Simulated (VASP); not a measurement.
Level of theory: revPBE GGA, VASP's PBE PAW potentials (set 64) (plane waves; VASP 6.6.1).

The input files of a VASP run:

**INCAR**
```
SYSTEM=CuAu
PREC=Accurate; ENCUT=520; LREAL=.FALSE.
LASPH=.TRUE.; ICHARG=11
EDIFF=1E-7; NELM=100; ALGO=Normal
LMAXMIX=6
ISMEAR=0; SIGMA=0.05
GGA=RE
LWAVE=.FALSE.; LCHARG=.FALSE.; LORBIT=11
```

**KPOINTS**
```
k-points along high-symmetry lines
10
Line-mode
Reciprocal
  0.000000   0.000000   0.000000 ! GAMMA
  0.000000   0.500000   0.000000 ! X

  0.000000   0.500000   0.000000 ! X
  0.500000   0.500000   0.000000 ! M

  0.500000   0.500000   0.000000 ! M
  0.000000   0.000000   0.000000 ! GAMMA

  0.000000   0.000000   0.000000 ! GAMMA
  0.000000   0.000000   0.500000 ! Z

  0.000000   0.000000   0.500000 ! Z
  0.000000   0.500000   0.500000 ! R

  0.000000   0.500000   0.500000 ! R
  0.500000   0.500000   0.500000 ! A

  0.500000   0.500000   0.500000 ! A
  0.000000   0.000000   0.500000 ! Z

  0.000000   0.500000   0.000000 ! X
  0.000000   0.500000   0.500000 ! R

  0.500000   0.500000   0.000000 ! M
  0.500000   0.500000   0.500000 ! A
```

POSCAR:
```
CuAu
1
    2.8584742221     0.0000000000     0.0000000000
    0.0000000000     2.8584742221     0.0000000000
    0.0000000000     0.0000000000     3.7563476738
Cu Au
1 1
Direct
  0.0000000000   0.0000000000   0.0000000000
  0.5000000000   0.5000000000   0.5000000000
```

POTCAR, in this order: Cu Au (PBE.64 set). Program: vasp_std. Read from the step before: CHGCAR.

Output

**OSZICAR**
```
       N       E                     dE             d eps       ncg     rms          rms(c)
DAV:   1     0.135686369460E+03    0.13569E+03   -0.11488E+04  2763   0.208E+03
DAV:   2    -0.217058019487E+00   -0.13590E+03   -0.12785E+03  2777   0.336E+02
DAV:   3    -0.532011724783E+01   -0.51031E+01   -0.49409E+01  3365   0.742E+01
DAV:   4    -0.537578869815E+01   -0.55671E-01   -0.55579E-01  3166   0.676E+00
DAV:   5    -0.537765754853E+01   -0.18689E-02   -0.18688E-02  4047   0.133E+00
DAV:   6    -0.537769488884E+01   -0.37340E-04   -0.37340E-04  3436   0.124E-01
DAV:   7    -0.537769587730E+01   -0.98846E-06   -0.98967E-06  3995   0.173E-02
DAV:   8    -0.537769587960E+01   -0.22983E-08   -0.20766E-08  2648   0.110E-03
   1 F= -.53776959E+01 E0= -.53767302E+01  d E =-.193145E-02
```

OUTCAR:
```
 val. band max:        7.7689368889   @ k =   0.0000   0.5000   0.2222

 cond. band min:       7.7976988981   @ k =   0.0000   0.5000   0.1667



 k-point     1 :       0.0000    0.0000    0.0000
  band No.  band energies     occupation
      1      -1.2038      2.00000
      2       1.8454      2.00000
      3       2.0018      2.00000
      4       4.1972      2.00000
      5       4.1972      2.00000
      6       5.1594      2.00000
      7       5.4206      2.00000
      8       6.0350      2.00000
      9       6.4431      2.00000
     10       6.6391      2.00000
     11       6.6391      2.00000
     12      10.2181      0.00000
     13      15.6014      0.00000
     14      17.9329      0.00000
     15      17.9329      0.00000

 k-point     2 :       0.0000    0.0556    0.0000
  band No.  band energies     occupation
      1      -1.1346      2.00000
      2       1.8810      2.00000
      3       2.0382      2.00000
      4       4.1552      2.00000
      5       4.2123      2.00000
      6       5.1294      2.00000
      7       5.4316      2.00000
      8       6.0323      2.00000
      9       6.4167      2.00000
     10       6.5389      2.00000
     11       6.6259      2.00000
     12      10.4131      0.00000
     13      15.5385      0.00000
     14      17.4945      0.00000
     15      18.0490      0.00000

 k-point     3 :       0.0000    0.1111    0.0000
  band No.  band energies     occupation
      1      -0.9305      2.00000
      2       1.9688      2.00000
      3       2.1626      2.00000
      4       4.0326      2.00000
      5       4.2568      2.00000
      6       5.0421      2.00000
      7       5.4603      2.00000
      8       6.0280      2.00000
      9       6.3011      2.00000
     10       6.3449      2.00000
     11       6.5870      2.00000
     12      10.9336      0.00000
     13      15.2052      0.00000
     14      16.6761      0.00000
     15      18.3889      0.00000

...
```

CuAu is a metal: the "val. band max" and "cond. band min" printed here are only the sampled levels just below and above the Fermi level of this run, not the edges of a gap. The density is held fixed in this step, so its total energy and stress have no physical meaning. Unless said otherwise, spin-orbit coupling is left out, though it shifts the bands of the heavy elements here.

The compound is CuAu in the L1_0 structure. It was relaxed first, which changed the volume by +7 %.
